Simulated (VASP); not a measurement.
Output of a VASP run:

File OSZICAR:
```
       N       E                     dE             d eps       ncg     rms          rms(c)
DAV:   1     0.925662991398E+02    0.92566E+02   -0.79475E+03  2416   0.998E+02
DAV:   2    -0.109646351745E+02   -0.10353E+03   -0.10151E+03  3058   0.206E+02
DAV:   3    -0.143841663921E+02   -0.34195E+01   -0.34151E+01  2876   0.409E+01
DAV:   4    -0.144290620051E+02   -0.44896E-01   -0.44969E-01  3242   0.483E+00
DAV:   5    -0.144297236228E+02   -0.66162E-03   -0.66285E-03  2995   0.476E-01    0.123E+01
DAV:   6    -0.142750404150E+02    0.15468E+00   -0.21519E+00  2442   0.157E+01    0.786E+00
DAV:   7    -0.141617340234E+02    0.11331E+00   -0.77976E-01  2449   0.110E+01    0.382E+00
DAV:   8    -0.141268139571E+02    0.34920E-01   -0.13620E-01  2519   0.380E+00    0.974E-01
DAV:   9    -0.141263614172E+02    0.45254E-03   -0.67255E-03  2911   0.710E-01    0.602E-01
DAV:  10    -0.141261282583E+02    0.23316E-03   -0.18367E-03  2645   0.341E-01    0.972E-02
DAV:  11    -0.141261364475E+02   -0.81892E-05   -0.41906E-04  2680   0.201E-01    0.317E-02
DAV:  12    -0.141261401517E+02   -0.37042E-05   -0.31190E-05  2771   0.406E-02    0.277E-02
DAV:  13    -0.141261535899E+02   -0.13438E-04   -0.90276E-06  2764   0.328E-02    0.104E-02
DAV:  14    -0.141261405644E+02    0.13025E-04   -0.36221E-06  2533   0.226E-02    0.433E-03
DAV:  15    -0.141261403056E+02    0.25888E-06   -0.21911E-07  1779   0.319E-03    0.164E-03
DAV:  16    -0.141261403042E+02    0.13281E-08   -0.11200E-08  1389   0.812E-04
   1 F= -.14126140E+02 E0= -.14126140E+02  d E =0.000000E+00
```

**OUTCAR**
```
------------------------ aborting loop because EDIFF is reached ----------------------------------------
  FORCE on cell =-STRESS in cart. coord.  units (eV):
  Direction    XX          YY          ZZ          XY          YZ          ZX
  --------------------------------------------------------------------------------------
  Total        0.0738683      0.0738683      0.0859759     -0.0000000      0.0000000      0.0000000
  in kB        1.6573781      1.6573785      1.9290360     -0.0000000      0.0000000      0.0000000
  external PRESSURE =       1.7479309 kB  Pullay stress =       0.0000000 kB
  volume of cell :       71.41
      direct lattice vectors                 reciprocal lattice vectors
     4.038619558  0.000000000  0.000000000     0.247609359  0.142957311  0.000000000
    -2.019309779  3.497547591  0.000000000     0.000000000  0.285914623  0.000000000
     0.000000000  0.000000000  5.055339402     0.000000000  0.000000000  0.197810655
  FREE ENERGIE OF THE ION-ELECTRON SYSTEM (eV)
  ---------------------------------------------------
  free  energy   TOTEN  =       -14.1261403042 eV

  energy  without entropy=      -14.1261403042  energy(sigma->0) =      -14.12614030

 total charge

# of ion       s       p       d       tot
------------------------------------------
    1        0.478   0.574   8.525   9.577
    2        1.406   1.844   0.064   3.314
    3        1.406   1.844   0.064   3.314
--------------------------------------------------
tot          3.289   4.262   8.653  16.204

 Electric field gradients after diagonalization (V/A^2)
 (convention: |V_zz| > |V_xx| > |V_yy|)
----------------------------------------------------------------------
 ion       V_xx      V_yy      V_zz     asymmetry (V_yy - V_xx)/ V_zz
----------------------------------------------------------------------
   1     -18.968   -18.964    37.932       0.000
   2     -39.421   -39.420    78.840       0.000
   3     -39.421   -39.420    78.840       0.000
```
(Selected blocks of OUTCAR.)

**POSCAR**
```
Te2Pd
1
    4.0386195579     0.0000000000    -0.0000000000
   -2.0193097790     3.4975475914     0.0000000000
    0.0000000000    -0.0000000000     5.0553394024
Pd Te
1 2
Direct
  1.0000000000   0.0000000000   0.0000000000
  0.3333330000   0.6666670000   0.2672912363
  0.6666670000   0.3333330000   0.7327087637
```

Write an INCAR and KPOINTS that could have produced this output.

One answer among several that fit: the input of the run itself, PBEsol GGA, plane waves, VASP's PBE PAW potentials (set 64).

File KPOINTS:
```
K-points
0
gamma
10 10 7
0 0 0
```

### INCAR
```
ALGO  =  Normal
EDIFF  =  1E-7
ENCUT  =  400
GGA  =  PS
ISIF  =  2
ISMEAR  =  -5
LASPH  =  .TRUE.
LCHARG  =  .TRUE.
LEFG  =  .TRUE.
LMAXMIX  =  4
LORBIT  =  11
LREAL  =  .FALSE.
LWAVE  =  .FALSE.
NEDOS  =  601
NELM  =  100
PREC  =  Accurate
SYSTEM  =  Te2Pd
```

POTCAR, in this order: Pd Te (PBE.64 set). Program: vasp_std.

For a metal the tetrahedron method with Blöchl corrections gives inexact stress and forces.

The structure comes from a measured Te2Pd entry (P-3m1) of the Crystallography Open Database, whose conditions weren't checked. It was relaxed first.
